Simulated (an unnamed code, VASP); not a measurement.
# SiTe2: VASP beside the unnamed code, part 2 of 2

Aim: how closely do two programs agree when they are given the same cell, functional and k mesh? The cell is taken from a series of runs on this material, whose earlier steps may have relaxed, scaled, displaced or heated it; both programs get it as it stands.

VASP 6.6.1 and the unnamed code.

So far: Starting point; the unnamed code: zone-centre phonons, PBE.

**3. VASP: zone-centre phonons, PBE**

Level of this step: PBE; plane waves and PAW (Si, Te) (VASP).

The same cell, functional, mesh and smearing now go to VASP, with its own data sets.

Lines of VASP's logs that name or quote its potential files are left out.

File INCAR:

```
SYSTEM = SiTe2
PREC = Accurate
ENCUT = 500
EDIFF = 1E-08
NELM = 120
ISMEAR = 1
SIGMA = 0.2
LREAL = .FALSE.
ALGO = Normal
GGA = PE
NBANDS = 14
LORBIT = 11
LWAVE = .FALSE.
LCHARG = .FALSE.
ISIF = 2
IBRION = 8
LASPH = .TRUE.
GGA_COMPAT = .FALSE.
NELMDL = -8
KPAR = 2
```

File POSCAR:

```
SiTe2
1.0
    3.5780412400      0.0000000000      0.0000000000
   -1.7890206200      3.0057143713      0.0000000000
    0.0000000000      0.0000000000     31.0000000000
Si Te
1 2
Direct
    0.3285341589      0.6570683179      0.3225806452
    0.6690662538      0.3381325078      0.3846683053
    0.6690662538      0.3381325078      0.2604929851
```

File KPOINTS:

```
Automatic mesh
0
Gamma
15 15 1
0 0 0
```

PAW data sets: Si and Te (PBE family, release 64).

The run is started by

```console
mpirun -np 2 vasp_std
```

Numbers of over 12 decimals in the logs are rounded to 6 here.

What it wrote:

```text
[banner, memory and clock lines left out]
running    2 mpi-ranks, on    1 nodes
 distrk:  each k-point on    1 cores,    2 groups
 distr:  one band on    1 cores,    1 groups

 POSCAR found type information on POSCAR SiTe
 POSCAR found :  2 types and       3 ions
 LDA part: xc-table for (Slater+PW92), standard interpolation
 POSCAR, INCAR and KPOINTS ok, starting setup
 FFT: planning ... GRIDC
 FFT: planning ... GRID_SOFT
 FFT: planning ... GRID
 WAVECAR not read
 entering main loop
       N       E                     dE             d eps       ncg     rms          rms(c)
DAV:   1     0.103431494949E+03    0.10343E+03   -0.43921E+03  1792   0.746E+02
DAV:   2    -0.116276591795E+01   -0.10459E+03   -0.95487E+02  2890   0.124E+02
DAV:   3    -0.106515587671E+02   -0.94888E+01   -0.93519E+01  2412   0.468E+01
DAV:   4    -0.109108394158E+02   -0.25928E+00   -0.25869E+00  2438   0.965E+00
DAV:   5    -0.109203218450E+02   -0.94824E-02   -0.94819E-02  2824   0.193E+00
DAV:   6    -0.109204360357E+02   -0.11419E-03   -0.11419E-03  2566   0.178E-01
DAV:   7    -0.109204416986E+02   -0.56629E-05   -0.56629E-05  2892   0.355E-02
DAV:   8    -0.109204418235E+02   -0.12481E-06   -0.12522E-06  2648   0.394E-03    0.906E+00
DAV:   9    -0.108251153575E+02    0.95326E-01   -0.12780E-01  2248   0.265E+00    0.500E+00
DAV:  10    -0.108137364038E+02    0.11379E-01   -0.46597E-02  2478   0.122E+00    0.763E-01
DAV:  11    -0.108130755543E+02    0.66085E-03   -0.32576E-03  2488   0.363E-01    0.285E-01
DAV:  12    -0.108124656110E+02    0.60994E-03   -0.75543E-04  2414   0.153E-01    0.112E-01
DAV:  13    -0.108124009926E+02    0.64618E-04   -0.61957E-05  2618   0.508E-02    0.226E-02
DAV:  14    -0.108123729417E+02    0.28051E-04   -0.10243E-04  2374   0.434E-02    0.307E-02
[...]
DAV:  21    -0.108127402374E+02   -0.70332E-05   -0.13862E-07  2328   0.108E-03    0.334E-04
DAV:  22    -0.108127418078E+02   -0.15705E-05   -0.40742E-08  2276   0.594E-04    0.339E-04
DAV:  23    -0.108127447221E+02   -0.29142E-05   -0.66899E-08  2098   0.658E-04    0.428E-04
DAV:  24    -0.108127452614E+02   -0.53935E-06   -0.37808E-09  1780   0.197E-04    0.315E-04
DAV:  25    -0.108127456749E+02   -0.41343E-06   -0.26774E-09  1554   0.176E-04    0.128E-04
DAV:  26    -0.108127457348E+02   -0.59941E-07    0.29002E-10  1802   0.634E-05    0.752E-05
DAV:  27    -0.108127457868E+02   -0.52044E-07    0.34235E-10  1382   0.494E-05    0.393E-05
DAV:  28    -0.108127457929E+02   -0.60227E-08    0.52769E-10  1674   0.202E-05
   1 F= -.10812746E+02 E0= -.10813771E+02  d E =0.307643E-02
 Linear response reoptimize wavefunctions to high precision
DAV:   1    -0.108127457975E+02   -0.46027E-08    0.54753E-10  1376   0.134E-05
DAV:   2    -0.108127457975E+02    0.12733E-10    0.55947E-10  1748   0.534E-06
 Linear response DOF=           6
 Linear response progress:
  Degree of freedom:   1/  6
       N       E                     dE             d eps       ncg     rms          rms(c)
RMM:   1    -0.160745196145E-01   -0.16075E-01    0.48790E-03  7284   0.724E-01
RMM:   2    -0.145123349641E-01    0.15622E-02   -0.97571E-04  5048   0.173E-01    0.639E-02
RMM:   3    -0.144952700293E-01    0.17065E-04   -0.38079E-05  5033   0.390E-02    0.365E-02
RMM:   4    -0.144973589154E-01   -0.20889E-05   -0.11477E-05  5206   0.220E-02    0.414E-03
RMM:   5    -0.144950697745E-01    0.22891E-05   -0.63718E-07  5450   0.550E-03    0.164E-03
RMM:   6    -0.144917494583E-01    0.33203E-05   -0.64112E-08  5508   0.137E-03    0.387E-04
RMM:   7    -0.144921651546E-01   -0.41570E-06   -0.93690E-09  5610   0.449E-04    0.115E-04
RMM:   8    -0.144925664678E-01   -0.40131E-06   -0.85473E-09  5644   0.152E-04    0.214E-05
RMM:   9    -0.144924625862E-01    0.10388E-06   -0.82867E-10  5763   0.501E-05    0.801E-06
RMM:  10    -0.144924311693E-01    0.31417E-07    0.81449E-10  5842   0.168E-05    0.257E-06
RMM:  11    -0.144924330854E-01   -0.19161E-08   -0.23991E-09  5454   0.871E-06    0.847E-07
 first order change of Fermi-energy   0.87624E-04
 force on displaced ion       1 direction 1 :  -2.636   0.003   0.000
 Linear response progress:
  Degree of freedom:   2/  6
       N       E                     dE             d eps       ncg     rms          rms(c)
RMM:   1    -0.156438116493E-01   -0.15644E-01    0.22036E-03  4100   0.704E-01
RMM:   2    -0.141534579448E-01    0.14904E-02   -0.91118E-04  2851   0.167E-01    0.588E-02
RMM:   3    -0.141340804302E-01    0.19378E-04   -0.36295E-05  2857   0.380E-02    0.337E-02
RMM:   4    -0.141311375159E-01    0.29429E-05   -0.11874E-05  2975   0.220E-02    0.375E-03
RMM:   5    -0.141260473042E-01    0.50902E-05   -0.67267E-07  3114   0.549E-03    0.154E-03
RMM:   6    -0.141224912971E-01    0.35560E-05   -0.52977E-08  3114   0.132E-03    0.436E-04
RMM:   7    -0.141227233019E-01   -0.23200E-06   -0.55354E-09  3146   0.441E-04    0.120E-04
RMM:   8    -0.141231419445E-01   -0.41864E-06   -0.11639E-09  3122   0.151E-04    0.291E-05
RMM:   9    -0.141230465862E-01    0.95358E-07    0.41059E-10  3189   0.586E-05    0.119E-05
RMM:  10    -0.141230029698E-01    0.43616E-07   -0.14582E-09  3232   0.250E-05    0.651E-06
RMM:  11    -0.141230256255E-01   -0.22656E-07   -0.16847E-09  3198   0.357E-05    0.370E-06
RMM:  12    -0.141230238786E-01    0.17469E-08   -0.34895E-09  3402   0.132E-05    0.223E-06
 first order change of Fermi-energy   0.18903E-01
 force on displaced ion       1 direction 2 :  -0.000  -2.397   0.000
 Linear response progress:
  Degree of freedom:   3/  6
       N       E                     dE             d eps       ncg     rms          rms(c)
RMM:   1    -0.356485299192E-01   -0.35649E-01    0.51266E-02  4569   0.953E-01
RMM:   2    -0.329434936227E-01    0.27050E-02   -0.23127E-03  2925   0.288E-01    0.165E-01
RMM:   3    -0.329937000719E-01   -0.50206E-04   -0.17498E-04  2937   0.765E-02    0.776E-02
RMM:   4    -0.330491316462E-01   -0.55432E-04   -0.32649E-05  3146   0.292E-02    0.245E-02
RMM:   5    -0.330379057982E-01    0.11226E-04   -0.13227E-05  3071   0.136E-02    0.107E-02
RMM:   6    -0.330457429252E-01   -0.78371E-05   -0.11613E-06  3118   0.710E-03    0.445E-03
RMM:   7    -0.330425626149E-01    0.31803E-05   -0.17329E-07  3211   0.214E-03    0.587E-04
RMM:   8    -0.330444428897E-01   -0.18803E-05   -0.69655E-08  3252   0.991E-04    0.278E-04
RMM:   9    -0.330448345962E-01   -0.39171E-06   -0.19503E-08  3284   0.452E-04    0.159E-04
RMM:  10    -0.330443660912E-01    0.46851E-06   -0.30474E-08  3149   0.420E-04    0.765E-05
RMM:  11    -0.330444103375E-01   -0.44246E-07   -0.37670E-08  3358   0.363E-04    0.528E-05
RMM:  12    -0.330443841381E-01    0.26199E-07   -0.65579E-08  3418   0.276E-04    0.306E-05
RMM:  13    -0.330443104071E-01    0.73731E-07   -0.90648E-08  3500   0.130E-04    0.197E-05
RMM:  14    -0.330443412510E-01   -0.30844E-07   -0.48721E-08  3491   0.131E-04    0.101E-05
RMM:  15    -0.330443559064E-01   -0.14655E-07    0.40429E-09  3464   0.305E-05    0.647E-06
RMM:  16    -0.330443572515E-01   -0.13451E-08    0.11197E-08  3496   0.426E-05    0.298E-06
 first order change of Fermi-energy  -0.48777E-04
 force on displaced ion       1 direction 3 :   0.000   0.000  -2.821
 Linear response progress:
  Degree of freedom:   4/  6
       N       E                     dE             d eps       ncg     rms          rms(c)
RMM:   1    -0.374778753628E-01   -0.37478E-01    0.25245E-02  7451   0.967E-01
RMM:   2    -0.369097059826E-01    0.56817E-03   -0.16030E-03  5152   0.252E-01    0.435E-02
RMM:   3    -0.369106947489E-01   -0.98877E-06   -0.86388E-05  5164   0.567E-02    0.337E-02
RMM:   4    -0.368996323448E-01    0.11062E-04   -0.77036E-06  5459   0.178E-02    0.201E-02
RMM:   5    -0.368941187964E-01    0.55135E-05   -0.26967E-06  5259   0.110E-02    0.214E-03
RMM:   6    -0.368916277701E-01    0.24910E-05   -0.17368E-07  5698   0.270E-03    0.104E-03
RMM:   7    -0.368905124411E-01    0.11153E-05   -0.83715E-08  5527   0.727E-04    0.614E-04
RMM:   8    -0.368895692036E-01    0.94324E-06   -0.49692E-08  5522   0.380E-04    0.136E-04
RMM:   9    -0.368896941045E-01   -0.12490E-06   -0.69447E-09  5815   0.109E-04    0.515E-05
RMM:  10    -0.368897902134E-01   -0.96109E-07    0.12368E-08  5838   0.413E-05    0.123E-05
RMM:  11    -0.368898049298E-01   -0.14716E-07    0.65817E-09  5892   0.180E-05    0.202E-06
RMM:  12    -0.368898058982E-01   -0.96833E-09    0.42602E-09  5682   0.959E-06    0.623E-07
 first order change of Fermi-energy  -0.60628E-04
 force on displaced ion       2 direction 1 :  -1.576  -0.006  -0.001
 Linear response progress:
  Degree of freedom:   5/  6
       N       E                     dE             d eps       ncg     rms          rms(c)
RMM:   1    -0.364766380480E-01   -0.36477E-01    0.22447E-02  4230   0.946E-01
RMM:   2    -0.359244918508E-01    0.55215E-03   -0.14832E-03  2924   0.244E-01    0.406E-02
RMM:   3    -0.359169077546E-01    0.75841E-05   -0.79003E-05  2917   0.546E-02    0.311E-02
RMM:   4    -0.358996801988E-01    0.17228E-04   -0.65715E-06  3112   0.168E-02    0.194E-02
RMM:   5    -0.358810205659E-01    0.18660E-04   -0.27569E-06  3019   0.112E-02    0.223E-03
RMM:   6    -0.358780188120E-01    0.30018E-05   -0.81111E-09  3122   0.284E-03    0.141E-03
RMM:   7    -0.358752550588E-01    0.27638E-05   -0.73768E-08  3093   0.102E-03    0.631E-04
RMM:   8    -0.358729074833E-01    0.23476E-05    0.13435E-10  3197   0.510E-04    0.883E-05
RMM:   9    -0.358731573347E-01   -0.24985E-06   -0.10749E-09  3269   0.120E-04    0.662E-05
RMM:  10    -0.358732972861E-01   -0.13995E-06   -0.20576E-09  3182   0.529E-05    0.125E-05
RMM:  11    -0.358732977079E-01   -0.42174E-09    0.18139E-10  3268   0.196E-05    0.500E-06
 first order change of Fermi-energy  -0.10656E-01
 force on displaced ion       2 direction 2 :   0.000  -1.459  -0.025
 Linear response progress:
  Degree of freedom:   6/  6
       N       E                     dE             d eps       ncg     rms          rms(c)
RMM:   1    -0.858913640323E-01   -0.85891E-01    0.57973E-02  4200   0.109E+00
RMM:   2    -0.848007766432E-01    0.10906E-02   -0.27855E-03  2915   0.315E-01    0.897E-02
RMM:   3    -0.847736207809E-01    0.27156E-04   -0.21461E-04  3014   0.840E-02    0.661E-02
RMM:   4    -0.847515085670E-01    0.22112E-04   -0.50228E-05  3137   0.340E-02    0.323E-02
RMM:   5    -0.847292418544E-01    0.22267E-04   -0.19073E-05  3171   0.192E-02    0.121E-02
RMM:   6    -0.847258199349E-01    0.34219E-05   -0.30305E-06  3072   0.716E-03    0.865E-03
RMM:   7    -0.847304972918E-01   -0.46774E-05   -0.43776E-07  3175   0.339E-03    0.122E-03
RMM:   8    -0.847307912923E-01   -0.29400E-06   -0.33391E-08  3163   0.989E-04    0.623E-04
RMM:   9    -0.847322052988E-01   -0.14140E-05   -0.38737E-08  3303   0.681E-04    0.356E-04
RMM:  10    -0.847327735736E-01   -0.56827E-06   -0.95025E-09  3342   0.281E-04    0.197E-04
RMM:  11    -0.847350123091E-01   -0.22387E-05   -0.72522E-08  3262   0.687E-04    0.181E-04
RMM:  12    -0.847351081522E-01   -0.95843E-07   -0.16098E-08  3401   0.142E-04    0.130E-04
RMM:  13    -0.847355606833E-01   -0.45253E-06   -0.29737E-08  3370   0.229E-04    0.362E-05
RMM:  14    -0.847357048424E-01   -0.14416E-06   -0.52261E-08  3556   0.133E-04    0.324E-05
RMM:  15    -0.847356815663E-01    0.23276E-07   -0.11588E-08  3492   0.130E-04    0.237E-05
RMM:  16    -0.847357127119E-01   -0.31146E-07    0.11187E-08  3521   0.360E-05    0.122E-05
RMM:  17    -0.847357501050E-01   -0.37393E-07    0.19516E-08  3484   0.397E-05    0.486E-06
RMM:  18    -0.847357591517E-01   -0.90468E-08    0.22573E-08  3294   0.164E-05    0.317E-06
 first order change of Fermi-energy   0.54791E+00
 force on displaced ion       2 direction 3 :  -0.000  -0.028  -4.293
 Linear response finished
```

From OUTCAR (step 3):

```text
ion  position               nearest neighbor table
   1  0.329  0.657  0.323-   3 2.80   2 2.80   3 2.80   2 2.80   3 2.81   2 2.81
   2  0.669  0.338  0.385-   1 2.80   1 2.80   1 2.81
   3  0.669  0.338  0.260-   1 2.80   1 2.80   1 2.81

  LATTYP: Found a base centered orthorhombic cell.
 ALAT       =     3.5780412400
 B/A-ratio  =     1.6800892833
 C/A-ratio  =     8.6639582723

 Subroutine GETGRP returns: Found  4 space group operations
 (whereof  2 operations were pure point group operations)

The static configuration has the point symmetry C_1h.
 The point group associated with its full space group is C_2v.

 Found     64 irreducible k-points:

   k-points           NKPTS =     64   k-points in BZ     NKDIM =     64   number of bands    NBANDS=     14

   dimension x,y,z NGX =    28 NGY =   28 NGZ =  240
   dimension x,y,z NGXF=    56 NGYF=   56 NGZF=  480

   ENCUT  =  500.0 eV  36.75 Ry    6.06 a.u.   6.52  6.38 56.52*2*pi/ulx,y,z

   NELECT =      16.0000    total number of electrons

 k-points in reciprocal lattice and weights: Automatic mesh
   0.00000000  0.00000000  0.00000000       0.004
   0.06666667  0.00000000  0.00000000       0.018
   0.13333333  0.00000000  0.00000000       0.018
   0.20000000  0.00000000  0.00000000       0.018
   0.26666667  0.00000000  0.00000000       0.018
   0.33333333  0.00000000  0.00000000       0.018
   0.40000000  0.00000000  0.00000000       0.018
   0.46666667 -0.00000000  0.00000000       0.018
   0.00000000  0.06666667  0.00000000       0.009
[...]
0.00000000  0.46666667  0.00000000       0.009
   0.06666667  0.46666667  0.00000000       0.009

 average (electrostatic) potential at core
       1 -91.8508       2 -96.5149       3 -96.5149

  Total        0.7735389      0.7621644      0.0242846      0.0000000      0.0000000      0.0000000
  in kB        3.7173891      3.6627263      0.1167043      0.0000000      0.0000000      0.0000000
  external PRESSURE =       2.4989399 kB  Pullay stress =       0.0000000 kB

  energy-cutoff  :      500.00
  volume of cell :      333.39
      direct lattice vectors                 reciprocal lattice vectors
     3.578041240  0.000000000  0.000000000     0.279482525  0.166349805  0.000000000
    -1.789020620  3.005714371  0.000000000     0.000000000  0.332699610  0.000000000
     0.000000000  0.000000000 31.000000000     0.000000000  0.000000000  0.032258065

 POSITION                                       TOTAL-FORCE (eV/Angst)
 -----------------------------------------------------------------------------------
     -0.00000      1.97496     10.00000         0.000000     -0.000152      0.000000
      1.78902      1.01633     11.92472        -0.000000      0.000076      0.007534
      1.78902      1.01633      8.07528        -0.000000      0.000076     -0.007534
 -----------------------------------------------------------------------------------
    total drift:                                0.000000      0.000193      0.000001

 Eigenvectors and eigenvalues of the dynamical matrix
 ----------------------------------------------------

   1 f  =    5.221344 THz    32.806674 2PiTHz  174.165298 cm-1    21.593735 meV
             X         Y         Z           dx          dy          dz
     -0.000000  1.974960 10.000000     0.000000   -0.000000    0.948994
      1.789021  1.016330 11.924717    -0.000000    0.009817   -0.222731
      1.789021  1.016330  8.075283    -0.000000   -0.009817   -0.222731

   2 f  =    5.045573 THz    31.702269 2PiTHz  168.302194 cm-1    20.866803 meV
             X         Y         Z           dx          dy          dz
     -0.000000  1.974960 10.000000    -0.949214   -0.000000    0.000000
      1.789021  1.016330 11.924717     0.222477    0.000000   -0.000000
      1.789021  1.016330  8.075283     0.222477    0.000000   -0.000000

   3 f  =    4.816525 THz    30.263118 2PiTHz  160.661973 cm-1    19.919537 meV
             X         Y         Z           dx          dy          dz
     -0.000000  1.974960 10.000000     0.000000   -0.946933   -0.000000
      1.789021  1.016330 11.924717    -0.000000    0.221810    0.049595
      1.789021  1.016330  8.075283    -0.000000    0.221810   -0.049595

   4 f  =    3.700691 THz    23.252125 2PiTHz  123.441752 cm-1    15.304820 meV
             X         Y         Z           dx          dy          dz
     -0.000000  1.974960 10.000000    -0.000000   -0.066498    0.000000
      1.789021  1.016330 11.924717     0.000000    0.015770   -0.705365
      1.789021  1.016330  8.075283    -0.000000    0.015770    0.705365

   5 f  =    1.875750 THz    11.785682 2PiTHz   62.568272 cm-1     7.757474 meV
             X         Y         Z           dx          dy          dz
     -0.000000  1.974960 10.000000    -0.000000   -0.000000   -0.000000
      1.789021  1.016330 11.924717     0.707107   -0.000000   -0.000000
      1.789021  1.016330  8.075283    -0.707107    0.000000   -0.000000

   6 f  =    1.815186 THz    11.405149 2PiTHz   60.548080 cm-1     7.507002 meV
             X         Y         Z           dx          dy          dz
     -0.000000  1.974960 10.000000     0.000000   -0.000000   -0.013163
      1.789021  1.016330 11.924717     0.000000    0.707039    0.003120
      1.789021  1.016330  8.075283    -0.000000   -0.707039    0.003120

   7 f/i=    0.000851 THz     0.005349 2PiTHz    0.028395 cm-1     0.003521 meV
             X         Y         Z           dx          dy          dz
     -0.000000  1.974960 10.000000     0.000000    0.000000    0.315020
      1.789021  1.016330 11.924717     0.000000   -0.000029    0.671104
      1.789021  1.016330  8.075283     0.000000    0.000029    0.671104

   8 f/i=    0.001254 THz     0.007882 2PiTHz    0.041846 cm-1     0.005188 meV
             X         Y         Z           dx          dy          dz
     -0.000000  1.974960 10.000000     0.314630    0.000000   -0.000000
      1.789021  1.016330 11.924717     0.671196    0.000000   -0.000000
      1.789021  1.016330  8.075283     0.671196    0.000000   -0.000000

   9 f/i=    0.002219 THz     0.013944 2PiTHz    0.074026 cm-1     0.009178 meV
             X         Y         Z           dx          dy          dz
     -0.000000  1.974960 10.000000     0.000000   -0.314478    0.000000
      1.789021  1.016330 11.924717     0.000000   -0.671231   -0.000183
      1.789021  1.016330  8.075283     0.000000   -0.671231    0.000183

 ELASTIC MODULI CONTR FROM IONIC RELAXATION (kBar)
 Direction    XX          YY          ZZ          XY          YZ          ZX
 --------------------------------------------------------------------------------
 XX         -24.5144     -7.3168    -65.8352      0.0000      0.0000      0.0000
 YY          -7.3168    -21.5197    -58.5899      0.0000      0.0000      0.0000
 ZZ         -65.8352    -58.5899   -255.2261      0.0000      0.0000      0.0000
 XY           0.0000      0.0000      0.0000    -16.2598      0.0000      0.0000
 YZ           0.0000      0.0000      0.0000      0.0000     -7.5496      0.0000
 ZX           0.0000      0.0000      0.0000      0.0000      0.0000    -92.6640
 --------------------------------------------------------------------------------
```

**4. Side by side**

Known differences besides the potentials themselves: the unnamed code cuts the interaction across the vacuum, VASP repeats the sheet without a dipole correction; the data sets hold 36 valence electrons in the unnamed code (on its PAW soft_1 files) and 16 in VASP; the cutoff is 420 eV in the unnamed code and 500 eV in VASP. Total energies have different zeros and are not compared.

Compared:

```
             quantity  unnamed  VASP  difference
optical mode 1 (cm⁻¹)    60.4   60.5     -0.21 %
optical mode 2 (cm⁻¹)    62.4   62.6     -0.35 %
optical mode 3 (cm⁻¹)   123.3  123.4     -0.14 %
optical mode 4 (cm⁻¹)   159.8  160.7     -0.52 %
optical mode 5 (cm⁻¹)   167.7  168.3     -0.35 %
optical mode 6 (cm⁻¹)   172.1  174.2     -1.19 %
```

Modes are paired by rising frequency, not by their patterns, so a pair may set unlike modes beside each other; they are those without the splitting of longitudinal modes. Where the cell holds vacuum, a pressure given here is an average over it and none of the material.

**5. Outcome**

```json
{"r.m.s. difference of the optical zone-centre modes, each program's sorted by frequency (zone-centre phonons, PBE)": "0.95 cm⁻¹", "difference in optical mode 6 (zone-centre phonons, PBE)": "-1.2 %"}
```

The r.m.s. difference of the optical zone-centre modes, each program's sorted by frequency is 0.95 cm⁻¹ (zone-centre phonons, PBE). The data sets hold unlike numbers of valence electrons (36 in the unnamed code and 16 in VASP), so part of the differences may come from the potentials. Among the rows given in per cent, the largest difference of the zone-centre phonons, PBE pair is in optical mode 6, -1.2 %. How closely two codes agree says nothing of how well the functional describes the real material.

[Lines on the potential files, build, host, timing and source positions are cut from VASP's logs without a mark.]

[Logs are printed without paths, hosts, clocks, repeated set-up lines and the standing remarks that a program may print on its own settings, such as how far it seeks lower states.]

[Hosts, paths, dates, database ids (printed as entryN), source tags and the programs' standing remarks are cut or masked in the printed files.]

[VASP runs that did not converge can be left out without a line of their own.]
